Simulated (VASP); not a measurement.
Calculation: PBE GGA, VASP's PBE PAW potentials (set 64) (plane waves; VASP).

A VASP calculation is set up with these files.

**KPOINTS**
```
Regular mesh
0
G
 5 6 1
0 0 0
```

**INCAR**
```
! general
SYSTEM =Ta16C
PREC   =Normal
ENCUT  =400
LREAL  =.FALSE.   ! projection in real space or not
LASPH  =.TRUE.   ! aspherical one-centre terms

! electronic loop
EDIFF  =1E-5
NELM   =100   ! most electronic steps
NELMIN =4
ALGO   =Normal   ! blocked Davidson
LMAXMIX=6   ! l cut-off of mixed one-centre charges

! smearing
ISMEAR =1   ! Methfessel-Paxton
SIGMA  =0.1   ! width (eV)

! functional
GGA    =PE   ! PBE

! ions
IBRION =2   ! conjugate gradients
NSW    =50   ! most ionic steps
ISIF   =2   ! forces and stress, cell fixed
EDIFFG =-0.03   ! ionic stop

! output
LWAVE  =.TRUE.
LCHARG =.FALSE.

! other
LDIPOL =.TRUE.
IDIPOL =3
DIPOL  =0.5 0.5 0.5
```

POSCAR:
```
Ta16C
1
    6.6175636835     0.0000000000     0.0000000000
    3.3087818417     4.6793244003     0.0000000000
    0.0000000000     0.0000000000    21.0562423975
Ta C
16 1
Direct
 -0.2500000000   0.5000000000   0.3333280000
  0.2500000000   0.5000000000   0.3333280000
 -0.2500000000   1.0000000000   0.3333280000
  0.2500000000   1.0000000000   0.3333280000
  0.0000000000   0.0000000000   0.4444430000
  0.5000000000   0.0000000000   0.4444430000
  0.0000000000   0.5000000000   0.4444430000
  0.5000000000   0.5000000000   0.4444430000
 -0.2500000000   0.5000000000   0.5555570000
  0.2500000000   0.5000000000   0.5555570000
 -0.2500000000   1.0000000000   0.5555570000
  0.2500000000   1.0000000000   0.5555570000
  0.0000000000   0.0000000000   0.6666720000
  0.5000000000   0.0000000000   0.6666720000
  0.0000000000   0.5000000000   0.6666720000
  0.5000000000   0.5000000000   0.6666720000
  0.0000000000   0.0000000000   0.7838130000
```

POTCAR, in this order: Ta C (PBE.64 set). Program: vasp_std.

What VASP printed:

File OSZICAR:
```
...
       N       E                     dE             d eps       ncg     rms          rms(c)
DAV:   1    -0.186431298478E+03   -0.53787E-04   -0.13708E-02  1674   0.437E-01    0.319E-02
DAV:   2    -0.186431932702E+03   -0.63422E-03   -0.28740E-03  2925   0.155E-01    0.106E-01
DAV:   3    -0.186431352724E+03    0.57998E-03   -0.33621E-03  2941   0.161E-01    0.435E-02
DAV:   4    -0.186431313264E+03    0.39460E-04   -0.21223E-04  2552   0.416E-02    0.195E-02
DAV:   5    -0.186431315065E+03   -0.18014E-05   -0.43138E-05  1570   0.224E-02
   9 F= -.18643132E+03 E0= -.18643192E+03  d E =-.982237E-01
       N       E                     dE             d eps       ncg     rms          rms(c)
DAV:   1    -0.186456217299E+03   -0.24904E-01   -0.37854E+01  1632   0.248E+01    0.184E+00
DAV:   2    -0.186630633734E+03   -0.17442E+00   -0.12437E+00  2464   0.341E+00    0.194E+00
DAV:   3    -0.186747551023E+03   -0.11692E+00   -0.24025E+00  2877   0.456E+00    0.255E+00
DAV:   4    -0.186491550049E+03    0.25600E+00   -0.10789E+00  2941   0.287E+00    0.104E+00
DAV:   5    -0.186471984173E+03    0.19566E-01   -0.17368E-01  2525   0.119E+00    0.351E-01
DAV:   6    -0.186473410256E+03   -0.14261E-02   -0.37160E-02  2648   0.578E-01    0.332E-01
DAV:   7    -0.186471693898E+03    0.17164E-02   -0.10222E-02  2829   0.279E-01    0.180E-01
DAV:   8    -0.186471562275E+03    0.13162E-03   -0.30351E-03  2520   0.146E-01    0.121E-01
DAV:   9    -0.186471301883E+03    0.26039E-03   -0.14027E-03  2432   0.102E-01    0.535E-02
DAV:  10    -0.186471292066E+03    0.98175E-05   -0.19787E-04  2416   0.430E-02    0.390E-02
DAV:  11    -0.186471296635E+03   -0.45693E-05   -0.18601E-05  1266   0.152E-02
  10 F= -.18647130E+03 E0= -.18646969E+03  d E =-.399816E-01
       N       E                     dE             d eps       ncg     rms          rms(c)
DAV:   1    -0.186480704090E+03   -0.94120E-02   -0.36286E+00  1632   0.775E+00    0.579E-01
DAV:   2    -0.186492045355E+03   -0.11341E-01   -0.10579E-01  2736   0.936E-01    0.574E-01
DAV:   3    -0.186516812707E+03   -0.24767E-01   -0.24972E-01  2938   0.136E+00    0.874E-01
DAV:   4    -0.186483472243E+03    0.33340E-01   -0.15010E-01  2901   0.106E+00    0.328E-01
DAV:   5    -0.186482050937E+03    0.14213E-02   -0.12935E-02  2498   0.326E-01    0.118E-01
DAV:   6    -0.186482137182E+03   -0.86245E-04   -0.16942E-03  2536   0.129E-01    0.619E-02
DAV:   7    -0.186482124918E+03    0.12264E-04   -0.41464E-04  2482   0.530E-02    0.383E-02
DAV:   8    -0.186482130233E+03   -0.53147E-05   -0.29987E-04  2501   0.478E-02    0.281E-02
DAV:   9    -0.186482104322E+03    0.25912E-04   -0.14614E-04  2482   0.348E-02    0.139E-02
DAV:  10    -0.186482103049E+03    0.12720E-05   -0.16866E-05  1041   0.153E-02
  11 F= -.18648210E+03 E0= -.18648129E+03  d E =-.507880E-01
       N       E                     dE             d eps       ncg     rms          rms(c)
DAV:   1    -0.186489563465E+03   -0.74591E-02   -0.13897E+00  1632   0.420E+00    0.323E-01
DAV:   2    -0.186495036591E+03   -0.54731E-02   -0.46012E-02  2504   0.638E-01    0.314E-01
DAV:   3    -0.186499129637E+03   -0.40930E-02   -0.92352E-02  2805   0.845E-01    0.466E-01
DAV:   4    -0.186490559769E+03    0.85699E-02   -0.29049E-02  2837   0.478E-01    0.160E-01
DAV:   5    -0.186490181001E+03    0.37877E-03   -0.34631E-03  2696   0.171E-01    0.752E-02
DAV:   6    -0.186490148545E+03    0.32456E-04   -0.95721E-04  2501   0.878E-02    0.415E-02
DAV:   7    -0.186490135379E+03    0.13166E-04   -0.15096E-04  2256   0.370E-02    0.283E-02
DAV:   8    -0.186490143963E+03   -0.85847E-05   -0.61874E-05  1746   0.242E-02
  12 F= -.18649014E+03 E0= -.18648941E+03  d E =-.804091E-02
       N       E                     dE             d eps       ncg     rms          rms(c)
DAV:   1    -0.186491047989E+03   -0.91261E-03   -0.28852E-01  1632   0.191E+00    0.148E-01
DAV:   2    -0.186493092054E+03   -0.20441E-02   -0.13370E-02  2576   0.343E-01    0.190E-01
DAV:   3    -0.186492457876E+03    0.63418E-03   -0.21655E-02  2797   0.413E-01    0.185E-01
DAV:   4    -0.186491273726E+03    0.11842E-02   -0.41313E-03  2813   0.181E-01    0.729E-02
DAV:   5    -0.186491187280E+03    0.86445E-04   -0.70128E-04  2752   0.771E-02    0.353E-02
DAV:   6    -0.186491183596E+03    0.36841E-05   -0.20657E-04  2533   0.407E-02    0.195E-02
DAV:   7    -0.186491180387E+03    0.32091E-05   -0.46039E-05  1586   0.212E-02
  13 F= -.18649118E+03 E0= -.18649046E+03  d E =-.907734E-02
       N       E                     dE             d eps       ncg     rms          rms(c)
DAV:   1    -0.186491191598E+03   -0.80014E-05   -0.42550E-03  1632   0.233E-01    0.233E-02
DAV:   2    -0.186491375496E+03   -0.18390E-03   -0.82442E-04  2760   0.824E-02    0.566E-02
DAV:   3    -0.186491206850E+03    0.16865E-03   -0.97588E-04  2653   0.882E-02    0.217E-02
DAV:   4    -0.186491202232E+03    0.46182E-05   -0.45986E-05  1461   0.223E-02
  14 F= -.18649120E+03 E0= -.18649049E+03  d E =-.909918E-02
       N       E                     dE             d eps       ncg     rms          rms(c)
DAV:   1    -0.186492354671E+03   -0.11478E-02   -0.35065E-01  1632   0.217E+00    0.191E-01
DAV:   2    -0.186496325925E+03   -0.39713E-02   -0.20199E-02  2696   0.416E-01    0.309E-01
DAV:   3    -0.186494455767E+03    0.18702E-02   -0.37489E-02  2826   0.537E-01    0.219E-01
DAV:   4    -0.186492740792E+03    0.17150E-02   -0.10153E-02  2802   0.280E-01    0.129E-01
DAV:   5    -0.186492457611E+03    0.28318E-03   -0.18134E-03  2594   0.123E-01    0.375E-02
DAV:   6    -0.186492466600E+03   -0.89895E-05   -0.33810E-04  2304   0.554E-02    0.261E-02
DAV:   7    -0.186492460485E+03    0.61149E-05   -0.37329E-05  1485   0.206E-02
  15 F= -.18649246E+03 E0= -.18649184E+03  d E =-.125825E-02
       N       E                     dE             d eps       ncg     rms          rms(c)
DAV:   1    -0.186492461396E+03    0.52038E-05   -0.21922E-05  1023   0.157E-02    0.107E-02
DAV:   2    -0.186492586036E+03   -0.12464E-03   -0.55971E-04  2536   0.668E-02    0.480E-02
DAV:   3    -0.186492464025E+03    0.12201E-03   -0.59414E-04  2504   0.687E-02    0.139E-02
DAV:   4    -0.186492461315E+03    0.27097E-05   -0.16495E-05  1234   0.132E-02
  16 F= -.18649246E+03 E0= -.18649184E+03  d E =-.125908E-02
       N       E                     dE             d eps       ncg     rms          rms(c)
DAV:   1    -0.186492611540E+03   -0.14751E-03   -0.31487E-01  1632   0.212E+00    0.190E-01
DAV:   2    -0.186494353676E+03   -0.17421E-02   -0.11178E-02  2736   0.301E-01    0.234E-01
DAV:   3    -0.186494675956E+03   -0.32228E-03   -0.22602E-02  2893   0.421E-01    0.209E-01
DAV:   4    -0.186492957231E+03    0.17187E-02   -0.11278E-02  2789   0.293E-01    0.125E-01
DAV:   5    -0.186492777852E+03    0.17938E-03   -0.18721E-03  2527   0.123E-01    0.435E-02
DAV:   6    -0.186492743179E+03    0.34673E-04   -0.65687E-04  2479   0.732E-02    0.278E-02
DAV:   7    -0.186492725096E+03    0.18083E-04   -0.10713E-04  2149   0.326E-02    0.144E-02
DAV:   8    -0.186492724864E+03    0.23203E-06   -0.16863E-05  1019   0.146E-02
  17 F= -.18649272E+03 E0= -.18649209E+03  d E =-.263549E-03
       N       E                     dE             d eps       ncg     rms          rms(c)
DAV:   1    -0.186492929716E+03   -0.20462E-03   -0.48124E-02  1632   0.830E-01    0.755E-02
DAV:   2    -0.186493368090E+03   -0.43837E-03   -0.23899E-03  2808   0.138E-01    0.111E-01
DAV:   3    -0.186493134812E+03    0.23328E-03   -0.39309E-03  2797   0.175E-01    0.704E-02
DAV:   4    -0.186492975721E+03    0.15909E-03   -0.13348E-03  2733   0.100E-01    0.509E-02
DAV:   5    -0.186492945107E+03    0.30614E-04   -0.27783E-04  2586   0.477E-02    0.169E-02
DAV:   6    -0.186492938593E+03    0.65137E-05   -0.99905E-05  2108   0.289E-02
  18 F= -.18649294E+03 E0= -.18649230E+03  d E =-.477278E-03
```

### OUTCAR
```
------------------------ aborting loop because EDIFF is reached ----------------------------------------
  FORCE on cell =-STRESS in cart. coord.  units (eV):
  Direction    XX          YY          ZZ          XY          YZ          ZX
  --------------------------------------------------------------------------------------
  Total       -8.9290949     -8.9275984     -0.5873273      0.0000000      0.0000000      0.0000000
  in kB      -21.9409722    -21.9372949     -1.4432069      0.0000000      0.0000000      0.0000000
  external PRESSURE =     -15.1071580 kB  Pullay stress =       0.0000000 kB
  volume of cell :      652.02
      direct lattice vectors                 reciprocal lattice vectors
     6.617563684  0.000000000  0.000000000     0.151113015 -0.106853032  0.000000000
     3.308781842  4.679324400  0.000000000     0.000000000  0.213706064  0.000000000
     0.000000000  0.000000000 21.056242398     0.000000000  0.000000000  0.047491854
 POSITION                                       TOTAL-FORCE (eV/Angst)
 -----------------------------------------------------------------------------------
      6.61756      2.34094      7.16275         0.000000     -0.008177      0.011010
      3.30878      2.33838      7.16275        -0.000000      0.008177      0.011010
      4.97430      0.00000      7.15991         0.000277      0.000000     -0.003442
      1.64326      0.00000      7.15991        -0.000277      0.000000     -0.003442
      0.00000      0.00000      9.40362         0.000000      0.000000      0.014922
      3.30878      0.00000      9.36949         0.000000      0.000000      0.018117
      1.65439      2.33966      9.39009         0.000000      0.000000      0.014759
      4.96317      2.33966      9.39009         0.000000      0.000000      0.014759
      6.61756      2.34717     11.77646        -0.000000      0.011645     -0.008479
      3.30878      2.33216     11.77646         0.000000     -0.011645     -0.008479
      4.91081      0.00000     11.70912        -0.008694      0.000000      0.005237
      1.70675      0.00000     11.70912         0.008694     -0.000000      0.005237
      0.00000      0.00000     13.87765         0.000000      0.000000     -0.027054
      3.30878      0.00000     13.99476         0.000000      0.000000     -0.025121
      1.65439      2.33966     14.05966         0.000000      0.000000     -0.010447
      4.96317      2.33966     14.05966         0.000000      0.000000     -0.010447
      0.00000      0.00000     15.79258         0.000000      0.000000      0.001860
 -----------------------------------------------------------------------------------
    total drift:                                0.000019      0.000027     -0.001205
  FREE ENERGIE OF THE ION-ELECTRON SYSTEM (eV)
  ---------------------------------------------------
  free  energy   TOTEN  =      -186.4929385931 eV

  energy  without entropy=     -186.4910252683  energy(sigma->0) =     -186.49230082

 reached required accuracy - stopping structural energy minimisation
```
(Selected blocks of OUTCAR.)

CONTCAR:
```
Ta16C
   1.00000000000000
     6.6175636835000002    0.0000000000000000    0.0000000000000000
     3.3087818417000001    4.6793244002999996    0.0000000000000000
     0.0000000000000000    0.0000000000000000   21.0562423975000002
  Ta              C
    16     1
Direct
     0.7498629403457445    0.5002741193085106    0.3401722061662609
     0.2501370596542553    0.4997258806914893    0.3401722061662609
     0.7516815263633601    0.0000000000000000    0.3400374573955433
     0.2483184736366400    0.0000000000000000    0.3400374573955433
     0.0000000000000000    0.0000000000000000    0.4465955849331287
     0.5000000000000000    0.0000000000000000    0.4449745513787841
     0.0000000000000000    0.5000000000000000    0.4459529702269295
     0.5000000000000000    0.5000000000000000    0.4459529702269295
     0.7491981714235729    0.5016036571528540    0.5592858584596966
     0.2508018285764270    0.4983963428471461    0.5592858584596966
     0.7420875224072506    0.0000000000000000    0.5560877353231078
     0.2579124775927489    0.0000000000000000    0.5560877353231078
     0.0000000000000000    0.0000000000000000    0.6590755683191268
     0.5000000000000000    0.0000000000000000    0.6646371815792219
     0.0000000000000000    0.5000000000000000    0.6677193224884742
     0.5000000000000000    0.5000000000000000    0.6677193224884742
     0.0000000000000000    0.0000000000000000    0.7500190136697159
```

At this cut-off the stress carries a Pulay error, which pulls relaxed volumes low.

The cell is a thin slab with vacuum, built from Ta (bcc): (110) face, C adsorbed on top of a Ta atom. Symmetry keeps C from moving sideways, so the relaxation doesn't show that this site is stable.
